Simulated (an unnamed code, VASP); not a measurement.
# Cross-check of PtSe2 between VASP and the unnamed code, part 3 of 3

Wanted: the spread between two codes on one cell, functional and k mesh. The cell is taken from a series of runs on this material, whose earlier steps may have relaxed, scaled, displaced or heated it; both programs get it as it stands.

VASP 6.6.1 and the unnamed code.

So far: The starting structure; the unnamed code: zone-centre phonons, PBE, pair 1; VASP: zone-centre phonons, PBE, pair 1; Side by side.

### 5. The unnamed code: zone-centre phonons, PBE, pair 2

Level of this step: the unnamed code beside VASP: Kohn-Sham DFT, plane waves, PBE (unnamed code).

Second derivatives magnify differences that forces hide, and they need a tight electronic threshold.

The cell is taken from a series of runs on this material, whose earlier steps may have relaxed, scaled, displaced or heated it; both programs get it as it stands.

The input, input.yaml:

```yaml
crystal:
  lattice:
    - [3.8980816963, 0.0, 0.0]
    - [-1.9490408482, 3.375837775, 0.0]
    - [0.0, 0.0, 29.9272]
  atoms:
    - { symbol: Pt, position: [0.0, 0.0, 0.3341441899] }
    - { symbol: Se, position: [0.3333333333, 0.6666666667, 0.3751574836] }
    - { symbol: Se, position: [0.6666666667, 0.3333333333, 0.2931308962] }
  periodic: [true, true, false]
kpoints:
  mp_grid: { grid: [9, 9, 1] }
hamiltonian:
  xc: pbe
  pseudopotentials: { kind: paw, paw: { folder: soft_1 } }
scf:
  occupations: { method: fixed }
output:
  eigenvalues: true
phonons:
  method: dfpt
```

The run is started by

```
dft run input.yaml --threads 4 --pin off --max-ram 16384MiB --backend cpu --events-out ev --progress --plain --runs-dir out
```

Numbers of over 12 decimals in the logs are rounded to 6 here.

What it wrote:

```text
[...]
Crystal: 3 atoms, lattice volume = 393.821 Å³
Basis set: ecut = 420 eV, 7829 PW (Γ), exchange–correlation on 54×54×432 points (8 copies of the dense FFT grid, shifted against one another)
Bands: 30, of which v1, the nominal top of the filled ones, is band 25 counted from 1 (24 counted from 0)
Symmetry: 12 space group operations
[...]
k-point 24: bands = [... 21 lower, -8.0104, -7.2158, -7.0364, -5.9758, -4.1288, -3.8888, 0.0316 (0.0316°), 0.8281, ... 1 higher]
  ° read free of the cell's end (the report's vacuum.weakly_bound_levels)
[...]
ASR residual: 1.145e-4 → 0.000e0 eV/Å²; symmetrization residual: 3.410e-5 eV/Å²
[...]
ASR residual per site (eV/Å²): 1.14e-4 2.84e-5 2.12e-5
  Γ frequencies (cm⁻¹): 0.00 0.00 0.00 163.47 163.47 185.37 189.62 189.62 215.02
[...]
[key lines of the parts left out:]
SCF converged after 10 iterations
Free energy (F): -23463.965816 eV
Fermi energy:    -5.656910 eV
```

The job ended after 53 s (4 threads of Arm Neoverse V2, shared host; peak memory 1.4 GiB).

### 6. VASP: zone-centre phonons, PBE, pair 2

The same cell, functional and mesh now go to VASP, with its own data sets.

The input, INCAR:

```
SYSTEM = PtSe2
PREC = Accurate
ENCUT = 500
EDIFF = 1E-08
NELM = 120
ISMEAR = 0
SIGMA = 0.01
LREAL = .FALSE.
ALGO = Normal
GGA = PE
NBANDS = 17
LASPH = .TRUE.
LORBIT = 11
LWAVE = .FALSE.
LCHARG = .FALSE.
ISIF = 2
IBRION = 8
GGA_COMPAT = .FALSE.
EFERMI = MIDGAP
NELMDL = -8
KPAR = 2
```

The input, POSCAR:

```
PtSe2
1.0
    3.8980816963      0.0000000000      0.0000000000
   -1.9490408482      3.3758377750      0.0000000000
    0.0000000000      0.0000000000     29.9272000000
Pt Se
1 2
Direct
    0.0000000000      0.0000000000      0.3341441899
    0.3333333333      0.6666666667      0.3751574836
    0.6666666667      0.3333333333      0.2931308962
```

The input, KPOINTS:

```
Automatic mesh
0
Gamma
9 9 1
0 0 0
```

The projector-augmented-wave data sets are Pt and Se (PBE family, release 64).

The run is started by

```
mpirun -np 2 vasp_std
```

What it wrote:

```text
[... set-up lines as in an earlier step ...]
 entering main loop
       N       E                     dE             d eps       ncg     rms          rms(c)
DAV:   1     0.173664633529E+03    0.17366E+03   -0.64061E+03   408   0.859E+02
DAV:   2     0.679611385698E+01   -0.16687E+03   -0.15882E+03   682   0.153E+02
DAV:   3    -0.147188057299E+02   -0.21515E+02   -0.21403E+02   539   0.700E+01
DAV:   4    -0.150392323898E+02   -0.32043E+00   -0.31964E+00   532   0.104E+01
[...]
DAV:  27    -0.141901461071E+02   -0.15215E-06   -0.84489E-10   388   0.829E-05    0.204E-05
DAV:  28    -0.141901461356E+02   -0.28457E-07    0.78219E-10   431   0.413E-05    0.110E-05
DAV:  29    -0.141901461445E+02   -0.89224E-08    0.92576E-10   388   0.201E-05
   1 F= -.14190146E+02 E0= -.14190146E+02  d E =0.000000E+00
 Linear response reoptimize wavefunctions to high precision
DAV:   1    -0.141901461472E+02   -0.26937E-08    0.95542E-10   412   0.102E-05
DAV:   2    -0.141901461473E+02   -0.80945E-10    0.95138E-10   427   0.201E-06
 Linear response DOF=           4
 Linear response progress:
[...]
RMM:  11    -0.762355768815E-01   -0.19810E-07   -0.18558E-08  2652   0.171E-05    0.396E-06
RMM:  12    -0.762355930553E-01   -0.16174E-07   -0.84493E-09  2500   0.102E-05    0.160E-06
RMM:  13    -0.762355991175E-01   -0.60622E-08   -0.88693E-09  2427   0.772E-06    0.407E-07
 first order change of Fermi-energy   0.26906E-03
 force on displaced ion       2 direction 1 :  -6.774   0.000   0.002
 Linear response progress:
  Degree of freedom:   4/  4
       N       E                     dE             d eps       ncg     rms          rms(c)
RMM:   1    -0.111310594584E+00   -0.11131E+00    0.52171E-02   928   0.143E+00
RMM:   2    -0.110363483766E+00    0.94711E-03   -0.21216E-03   657   0.241E-01    0.138E-01
RMM:   3    -0.110177354195E+00    0.18613E-03   -0.16430E-04   699   0.566E-02    0.866E-02
RMM:   4    -0.110066321195E+00    0.11103E-03   -0.98717E-05   726   0.552E-02    0.162E-02
[...]
RMM:  16    -0.110128766867E+00   -0.11591E-07    0.88527E-08   782   0.431E-05    0.325E-06
RMM:  17    -0.110128786158E+00   -0.19291E-07    0.66962E-08   759   0.293E-05    0.220E-06
RMM:  18    -0.110128791983E+00   -0.58252E-08    0.17239E-08   708   0.138E-05    0.110E-06
 first order change of Fermi-energy  -0.60433E+00
 force on displaced ion       2 direction 3 :   0.000  -0.000  -8.720
 Linear response finished
```

From OUTCAR (step 6):

```text
  Total       -2.6839701     -2.6839701     -0.0196132      0.0000000      0.0000000      0.0000000
  in kB      -10.9191709    -10.9191709     -0.0797924      0.0000000      0.0000000      0.0000000
  external PRESSURE =      -7.3060447 kB  Pullay stress =       0.0000000 kB

 POSITION                                       TOTAL-FORCE (eV/Angst)
 -----------------------------------------------------------------------------------
      0.00000      0.00000     10.00000        -0.000000     -0.000000     -0.000000
     -0.00000      2.25056     11.22741         0.000000     -0.000000     -0.002378
      1.94904      1.12528      8.77259        -0.000000      0.000000      0.002378
 -----------------------------------------------------------------------------------
    total drift:                                0.000000     -0.000000     -0.000041

[... 1 part as in an earlier step ...]

[... 1 further part left out ...]
```

### 7. Side by side

What differs besides the data sets and the points named for the pairs above, as far as they apply: the data sets hold 50 valence electrons in the unnamed code (on its PAW soft_1 files) and 22 in VASP. Total energies have different zeros and are not compared.

Compared:

```csv
quantity,unnamed code,VASP,difference
optical mode 1 to 2 (cm⁻¹),163.5,163.5,+0.00 %
optical mode 3 (cm⁻¹),185.4,185.6,-0.13 %
optical mode 4 to 5 (cm⁻¹),189.6,189.9,-0.15 %
optical mode 6 (cm⁻¹),215.0,215.3,-0.13 %
```

Modes are paired by rising frequency, not by their patterns, so a pair may set unlike modes beside each other; they are those without the splitting of longitudinal modes. Where the cell holds vacuum, a pressure given here is an average over it and none of the material.

### 8. What came out

```
r.m.s. difference of the optical zone-centre modes, each program's sorted by frequency (zone-centre phonons, PBE, pair 1) : 0.30 cm⁻¹
r.m.s. difference of the optical zone-centre modes, each program's sorted by frequency (zone-centre phonons, PBE, pair 2) : 0.22 cm⁻¹
```

**Reading.** The r.m.s. difference of the optical zone-centre modes, each program's sorted by frequency is 0.30 cm⁻¹ (zone-centre phonons, PBE, pair 1). The data sets hold unlike numbers of valence electrons (50 in the unnamed code and 22 in VASP), so part of the differences may come from the potentials. Such differences can come from data sets, numerical settings and the points named under the comparisons, not from the functional's error against experiment.

[Lines on the potential files, build, host, timing and source positions are cut from VASP's logs without a mark.]

[Logs are printed without paths, hosts, clocks, repeated set-up lines and the standing remarks that a program may print on its own settings, such as how far it seeks lower states.]

[Hosts, paths, dates, database ids (printed as entryN), source tags and the programs' standing remarks are cut or masked in the printed files.]

[VASP runs that did not converge can be left out without a line of their own.]
